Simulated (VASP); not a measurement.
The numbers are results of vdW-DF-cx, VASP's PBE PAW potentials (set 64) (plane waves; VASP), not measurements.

Input for VASP

### POSCAR
```
PbI2
1.0
  2.2664022806  -3.9255240563   0.0000000000
  2.2664022806   3.9255240563   0.0000000000
  0.0000000000   0.0000000000   7.0254629909
Pb I
1 2
Direct
  0.0000000000   0.0000000000   0.0000000000
  0.3333330000   0.6666670000   0.2690271980
  0.6666670000   0.3333330000   0.7309728020
```

File KPOINTS:
```
k-points along high-symmetry lines
10
Line-mode
Reciprocal
  0.000000   0.000000   0.000000 ! GAMMA
  0.500000  -0.000000   0.000000 ! M

  0.500000  -0.000000   0.000000 ! M
  0.333333   0.333333   0.000000 ! K

  0.333333   0.333333   0.000000 ! K
  0.000000   0.000000   0.000000 ! GAMMA

  0.000000   0.000000   0.000000 ! GAMMA
  0.000000   0.000000   0.500000 ! A

  0.000000   0.000000   0.500000 ! A
  0.500000  -0.000000   0.500000 ! L

  0.500000  -0.000000   0.500000 ! L
  0.333333   0.333333   0.500000 ! H

  0.333333   0.333333   0.500000 ! H
  0.000000   0.000000   0.500000 ! A

  0.500000  -0.000000   0.500000 ! L
  0.500000  -0.000000   0.000000 ! M

  0.333333   0.333333   0.500000 ! H
  0.333333   0.333333   0.000000 ! K
```

INCAR:
```
SYSTEM = PbI2
PREC = Accurate
ENCUT = 520
EDIFF = 1E-7
NELM = 100
ALGO = Normal
LREAL = .FALSE.
LASPH = .TRUE.
ISMEAR = 0
SIGMA = 0.05
GGA = CX
LUSE_VDW = .TRUE.
AGGAC = 0.0
LMAXMIX = 4
LWAVE = .FALSE.
LCHARG = .FALSE.
LORBIT = 11
ICHARG = 11
```

POTCAR, in this order: Pb_d I (PBE.64 set). Program: vasp_std. Read from the step before: CHGCAR.

What VASP printed:

**OSZICAR**
```
       N       E                     dE             d eps       ncg     rms          rms(c)
DAV:   1     0.242160160067E+03    0.24216E+03   -0.11986E+04  3240   0.138E+03
DAV:   2     0.204285510009E+02   -0.22173E+03   -0.21649E+03  3818   0.330E+02
DAV:   3    -0.385052862889E+00   -0.20814E+02   -0.20140E+02  4162   0.108E+02
DAV:   4    -0.117013674170E+01   -0.78508E+00   -0.78299E+00  4190   0.247E+01
DAV:   5    -0.118862432811E+01   -0.18488E-01   -0.18486E-01  4138   0.339E+00
DAV:   6    -0.118903775910E+01   -0.41343E-03   -0.41343E-03  4364   0.491E-01
DAV:   7    -0.118904554748E+01   -0.77884E-05   -0.77884E-05  4168   0.635E-02
DAV:   8    -0.118904571905E+01   -0.17158E-06   -0.17155E-06  4268   0.859E-03
DAV:   9    -0.118904572735E+01   -0.83014E-08   -0.82757E-08  2664   0.111E-03
   1 F= -.11890457E+01 E0= -.11890457E+01  d E =-.370124E-15
```

**OUTCAR**
```
 val. band max:        2.6665969769   @ k =   0.0000   0.0000   0.5000

 cond. band min:       4.8326281084   @ k =   0.0000   0.0000   0.5000



 k-point     1 :       0.0000    0.0000    0.0000
  band No.  band energies     occupation
      1     -13.4756      2.00000
      2     -13.4756      2.00000
      3     -13.4595      2.00000
      4     -13.4530      2.00000
      5     -13.4530      2.00000
      6      -9.6036      2.00000
      7      -8.8668      2.00000
      8      -4.3999      2.00000
      9       1.4449      2.00000
     10       1.6646      2.00000
     11       1.6647      2.00000
     12       1.7359      2.00000
     13       1.7359      2.00000
     14       1.8655      2.00000
     15       5.1090      0.00000
     16       5.9493      0.00000
     17       5.9493      0.00000
     18       9.0395      0.00000

 k-point     2 :       0.0556    0.0000    0.0000
  band No.  band energies     occupation
      1     -13.4766      2.00000
      2     -13.4750      2.00000
      3     -13.4591      2.00000
      4     -13.4534      2.00000
      5     -13.4529      2.00000
      6      -9.5892      2.00000
      7      -8.8597      2.00000
      8      -4.4061      2.00000
      9       1.1465      2.00000
     10       1.5524      2.00000
     11       1.5654      2.00000
     12       1.8159      2.00000
     13       1.9014      2.00000
     14       1.9921      2.00000
     15       5.1901      0.00000
     16       5.8646      0.00000
     17       5.9697      0.00000
     18       9.1987      0.00000

 k-point     3 :       0.1111    0.0000    0.0000
  band No.  band energies     occupation
      1     -13.4797      2.00000
      2     -13.4736      2.00000
      3     -13.4580      2.00000
      4     -13.4543      2.00000
      5     -13.4526      2.00000
      6      -9.5467      2.00000
      7      -8.8398      2.00000
      8      -4.4260      2.00000
      9       0.7632      2.00000
     10       1.3100      2.00000
...
```

The density is held fixed in this step, so its total energy and stress have no physical meaning. Unless said otherwise, spin-orbit coupling is left out, though it shifts the bands of the heavy elements here.

The compound is PbI2 in the 1T layered structure. It was relaxed first.
